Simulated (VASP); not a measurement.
Calculation: MS2 meta-GGA, VASP's PBE PAW potentials (set 64) (plane waves; VASP).

VASP input:

INCAR:
```
SYSTEM = C
PREC = Accurate; ENCUT = 520; LREAL = .False.
LASPH = .True.
EDIFF = 1E-7; NELM = 100; ALGO = Normal
LMIXTAU = .True.
ISMEAR = 0; SIGMA = 0.05
METAGGA = MS2
IBRION = 2; NSW = 30; ISIF = 4
EDIFFG = -0.01
LWAVE = .False.; LCHARG = .False.
```

POSCAR:
```
C
1.0
  1.2397557961  -2.1473195326   0.0000000000
  1.2397557961   2.1473195326   0.0000000000
  0.0000000000   0.0000000000   7.1883141927
C
4
Cartesian
  0.0000000000   0.0000000000   1.7970785482
  0.0000000000   0.0000000000   5.3912356445
  1.2397557961   0.7157746091   1.7970785482
  1.2397557961  -0.7157746091   5.3912356445
```

KPOINTS:
```
kpoints
0
gamma
10 10 3
0 0 0
```

POTCAR, in this order: C (PBE.64 set). Program: vasp_std.

The resulting files:

File OUTCAR:
```
 ion  position               nearest neighbor table
   1  0.000  0.000  0.250-   3 1.43   3 1.43   3 1.43
   2  0.000  0.000  0.750-   4 1.43   4 1.43   4 1.43
   3  0.333  0.667  0.250-   1 1.43   1 1.43   1 1.43
   4  0.667  0.333  0.750-   2 1.43   2 1.43   2 1.43
  LATTYP: Found a hexagonal cell.
 ALAT       =     2.4795111633
 C/A-ratio  =     2.8990852306
 Subroutine PRICEL returns:
 Original cell was already a primitive cell.
 Subroutine GETGRP returns: Found 24 space group operations
The static configuration has the point symmetry D_3d.
 The point group associated with its full space group is D_6h.
The dynamic configuration has the point symmetry D_3d.
 Subroutine INISYM returns: Found 24 space group operations
 Subroutine IBZKPT returns following result:
 Found     28 irreducible k-points:

 Following reciprocal coordinates:
            Coordinates               Weight
  0.000000  0.000000  0.000000      1.000000
  0.100000  0.000000  0.000000      6.000000
  0.200000  0.000000  0.000000      6.000000
  0.300000 -0.000000  0.000000      6.000000
  0.400000 -0.000000  0.000000      6.000000
...
```

### OSZICAR
```
       N       E                     dE             d eps       ncg     rms          rms(c)
DAV:   1     0.281608474021E+02    0.28161E+02   -0.79177E+03   680   0.116E+03
DAV:   2    -0.589307186397E+02   -0.87092E+02   -0.79272E+02   968   0.229E+02
DAV:   3    -0.625583726755E+02   -0.36277E+01   -0.35829E+01   856   0.456E+01
DAV:   4    -0.626022001419E+02   -0.43827E-01   -0.43736E-01   828   0.573E+00
DAV:   5    -0.626031451602E+02   -0.94502E-03   -0.94466E-03   816   0.778E-01    0.880E+00
DAV:   6    -0.464369211505E+02    0.16166E+02   -0.60086E+00   732   0.242E+01    0.518E+00
DAV:   7    -0.425601368484E+02    0.38768E+01   -0.13084E+00   764   0.154E+01    0.196E+00
DAV:   8    -0.456043923032E+02   -0.30443E+01   -0.22168E+00   748   0.162E+01    0.106E+00
DAV:   9    -0.442989923200E+02    0.13054E+01   -0.90248E-01   692   0.130E+01    0.405E-01
DAV:  10    -0.443339132305E+02   -0.34921E-01   -0.18852E-01   680   0.657E+00    0.307E-01
DAV:  11    -0.443640610340E+02   -0.30148E-01   -0.45856E-01   680   0.896E+00    0.217E-01
DAV:  12    -0.441055698795E+02    0.25849E+00   -0.17843E-01   684   0.420E+00    0.151E-01
DAV:  13    -0.441056729238E+02   -0.10304E-03   -0.90900E-04   840   0.270E-01    0.151E-01
DAV:  14    -0.441056197601E+02    0.53164E-04   -0.94769E-06   808   0.316E-02    0.149E-01
DAV:  15    -0.441056498013E+02   -0.30041E-04   -0.30104E-06   860   0.197E-02    0.151E-01
DAV:  16    -0.441049783240E+02    0.67148E-03   -0.12104E-02   716   0.101E+00    0.214E-01
DAV:  17    -0.441063631097E+02   -0.13848E-02   -0.36750E-03   820   0.530E-01    0.323E-01
DAV:  18    -0.441060345046E+02    0.32861E-03   -0.15010E-03   720   0.373E-01    0.217E-01
DAV:  19    -0.441055345982E+02    0.49991E-03   -0.18232E-03   768   0.337E-01    0.101E-01
DAV:  20    -0.441056796620E+02   -0.14506E-03   -0.11171E-04   748   0.137E-01    0.987E-02
DAV:  21    -0.441057603962E+02   -0.80734E-04   -0.14047E-05   816   0.401E-02    0.963E-02
DAV:  22    -0.441057646477E+02   -0.42515E-05   -0.17477E-05   800   0.478E-02    0.741E-02
DAV:  23    -0.441058115181E+02   -0.46870E-04   -0.12326E-05   808   0.394E-02    0.618E-02
DAV:  24    -0.441058071172E+02    0.44009E-05   -0.16343E-05   792   0.390E-02    0.427E-02
DAV:  25    -0.441058261894E+02   -0.19072E-04   -0.23833E-05   800   0.515E-02    0.213E-02
DAV:  26    -0.441058261839E+02    0.55018E-08   -0.69968E-06   828   0.251E-02    0.117E-02
DAV:  27    -0.441058242991E+02    0.18848E-05   -0.26331E-06   816   0.147E-02    0.536E-03
DAV:  28    -0.441058253225E+02   -0.10233E-05   -0.93523E-07   808   0.889E-03    0.123E-03
DAV:  29    -0.441058257577E+02   -0.43526E-06   -0.13579E-07   668   0.360E-03    0.321E-04
DAV:  30    -0.441058258339E+02   -0.76160E-07   -0.53773E-08   480   0.292E-03
   1 F= -.44105826E+02 E0= -.44105826E+02  d E =-.441058E+02
       N       E                     dE             d eps       ncg     rms          rms(c)
DAV:   1    -0.442254301911E+02   -0.11960E+00   -0.40851E+00   672   0.175E+01    0.119E+00
DAV:   2    -0.441227576922E+02    0.10267E+00   -0.11010E-01   688   0.327E+00    0.687E-01
DAV:   3    -0.441166025301E+02    0.61552E-02   -0.13549E-01   736   0.365E+00    0.185E-01
DAV:   4    -0.441281481388E+02   -0.11546E-01   -0.62047E-03   756   0.992E-01    0.172E-01
DAV:   5    -0.441286428652E+02   -0.49473E-03   -0.44695E-04   788   0.244E-01    0.881E-02
DAV:   6    -0.441323844659E+02   -0.37416E-02   -0.36059E-03   688   0.804E-01    0.198E-02
DAV:   7    -0.441324804700E+02   -0.96004E-04   -0.19423E-04   772   0.180E-01    0.194E-02
DAV:   8    -0.441323362176E+02    0.14425E-03   -0.15645E-04   708   0.174E-01    0.206E-02
DAV:   9    -0.441324763086E+02   -0.14009E-03   -0.17996E-04   704   0.187E-01    0.207E-03
DAV:  10    -0.441325005477E+02   -0.24239E-04   -0.62293E-06   804   0.379E-02    0.146E-03
DAV:  11    -0.441324992743E+02    0.12734E-05   -0.47107E-07   796   0.103E-02    0.722E-04
DAV:  12    -0.441324986057E+02    0.66861E-06   -0.23806E-07   636   0.665E-03    0.358E-04
DAV:  13    -0.441324978206E+02    0.78513E-06   -0.76484E-08   528   0.372E-03    0.241E-04
DAV:  14    -0.441324980666E+02   -0.24600E-06   -0.86841E-09   468   0.126E-03    0.183E-04
DAV:  15    -0.441324978333E+02    0.23321E-06   -0.23112E-09   448   0.714E-04    0.805E-05
DAV:  16    -0.441324979473E+02   -0.11398E-06   -0.64392E-10   424   0.326E-04    0.298E-05
DAV:  17    -0.441324979793E+02   -0.31955E-07   -0.70378E-10   424   0.343E-04
   2 F= -.44132498E+02 E0= -.44132498E+02  d E =-.266721E-01
       N       E                     dE             d eps       ncg     rms          rms(c)
DAV:   1    -0.441345432713E+02   -0.20453E-02   -0.65847E-02   672   0.224E+00    0.152E-01
DAV:   2    -0.441332355463E+02    0.13077E-02   -0.15215E-03   704   0.384E-01    0.873E-02
DAV:   3    -0.441323804084E+02    0.85514E-03   -0.24636E-03   728   0.541E-01    0.236E-02
DAV:   4    -0.441328754852E+02   -0.49508E-03   -0.14571E-04   728   0.145E-01    0.231E-02
DAV:   5    -0.441326799213E+02    0.19556E-03   -0.37329E-05   788   0.801E-02    0.352E-02
DAV:   6    -0.441330633082E+02   -0.38339E-03   -0.42446E-04   680   0.273E-01    0.443E-03
DAV:   7    -0.441330707611E+02   -0.74529E-05   -0.69019E-06   824   0.283E-02    0.473E-03
DAV:   8    -0.441330680279E+02    0.27333E-05   -0.10658E-06   748   0.166E-02    0.751E-03
DAV:   9    -0.441330703328E+02   -0.23050E-05   -0.11840E-06   736   0.150E-02    0.184E-03
DAV:  10    -0.441330735884E+02   -0.32556E-05   -0.16376E-07   536   0.644E-03    0.158E-03
DAV:  11    -0.441330734923E+02    0.96122E-07   -0.82528E-09   440   0.109E-03
   3 F= -.44133073E+02 E0= -.44133073E+02  d E =-.272477E-01
```

### OUTCAR
```
------------------------ aborting loop because EDIFF is reached ----------------------------------------
  FORCE on cell =-STRESS in cart. coord.  units (eV):
  Direction    XX          YY          ZZ          XY          YZ          ZX
  --------------------------------------------------------------------------------------
  Total       -0.0714439     -0.0714439     -0.0696203      0.0000000     -0.0000000      0.0000000
  in kB       -2.9907917     -2.9907904     -2.9144503      0.0000000     -0.0000000      0.0000000
  external PRESSURE =      -2.9653441 kB  Pullay stress =       0.0000000 kB
  volume of cell :       38.27
      direct lattice vectors                 reciprocal lattice vectors
     1.227769865 -2.126559325  0.000000000     0.407242444 -0.235121585  0.000000000
     1.227769865  2.126559325  0.000000000     0.407242444  0.235121585 -0.000000000
     0.000000000  0.000000000  7.329348981     0.000000000  0.000000000  0.136437766
 POSITION                                       TOTAL-FORCE (eV/Angst)
 -----------------------------------------------------------------------------------
      0.00000      0.00000      1.83234         0.000000     -0.000000     -0.000000
      0.00000      0.00000      5.49701        -0.000000      0.000000     -0.000000
      1.22777      0.70885      1.83234         0.000000      0.000000      0.000000
      1.22777     -0.70885      5.49701        -0.000000     -0.000000      0.000000
 -----------------------------------------------------------------------------------
    total drift:                                0.000000     -0.000000      0.000000
  FREE ENERGIE OF THE ION-ELECTRON SYSTEM (eV)
  ---------------------------------------------------
  free  energy   TOTEN  =       -44.1330734923 eV

  energy  without entropy=      -44.1330734923  energy(sigma->0) =      -44.13307349

 reached required accuracy - stopping structural energy minimisation
```
(Selected blocks of OUTCAR.)

**CONTCAR**
```
C
   1.00000000000000
     1.2277698652132554   -2.1265593251817072    0.0000000000000000
     1.2277698652132554    2.1265593251817072    0.0000000000000000
     0.0000000000000000    0.0000000000000000    7.3293489808294927
  C
     4
Direct
     0.0000000000000000    0.0000000000000000    0.2500000000000000
     0.0000000000000000    0.0000000000000000    0.7500000000000000
     0.3333330000000032    0.6666669999999968    0.2500000000000000
     0.6666669999999968    0.3333330000000032    0.7500000000000000
```

OUTCAR:
```
 val. band max:        3.4787699194   @ k =   0.3000   0.3000   0.0000

 cond. band min:       5.1152764571   @ k =   0.3000   0.3000   0.0000


 Fermi energy:         3.7939187726

 k-point     1 :       0.0000    0.0000    0.0000
  band No.  band energies     occupation
      1     -16.6232      2.00000
      2     -16.4871      2.00000
      3      -4.3870      2.00000
      4      -3.1240      2.00000
      5       0.4354      2.00000
      6       0.4355      2.00000
      7       0.4425      2.00000
      8       0.4425      2.00000
      9       7.4769      0.00000
     10      12.5530      0.00000
     11      13.3565      0.00000
     12      13.3568      0.00000

 k-point     2 :       0.1000    0.0000    0.0000
  band No.  band energies     occupation
      1     -16.3765      2.00000
      2     -16.2427      2.00000
      3      -4.0876      2.00000
      4      -2.8362      2.00000
      5      -0.4774      2.00000
      6      -0.4620      2.00000
      7      -0.0206      2.00000
      8      -0.0086      2.00000
      9       7.7831      0.00000
     10      12.8130      0.00000
     11      13.3322      0.00000
     12      13.3867      0.00000

 k-point     3 :       0.2000    0.0000    0.0000
  band No.  band energies     occupation
      1     -15.6402      2.00000
      2     -15.5127      2.00000
      3      -3.1991      2.00000
      4      -2.6860      2.00000
      5      -2.6536      2.00000
      6      -1.9859      2.00000
      7      -1.0170      2.00000
      8      -0.9996      2.00000
      9       8.7017      0.00000
     10      13.0175      0.00000
     11      13.1380      0.00000
     12      13.2260      0.00000

 k-point     4 :       0.3000   -0.0000    0.0000
  band No.  band energies     occupation
      1     -14.4293      2.00000
      2     -14.3116      2.00000
      3      -5.3749      2.00000
      4      -5.3235      2.00000
      5      -2.0043      2.00000
      6      -1.9842      2.00000
...
```

The compound is C in the graphite structure. This cell is one point of a volume scan, at 1.03 of the reference volume. Symmetry was kept, so distortions that lower it aren't found. The gap of 1.64 eV between the printed band edges is an artefact of the mesh: 10 × 10 points in the plane miss K (1/3, 1/3, 0), where graphite's π bands meet. Graphite is a semimetal.
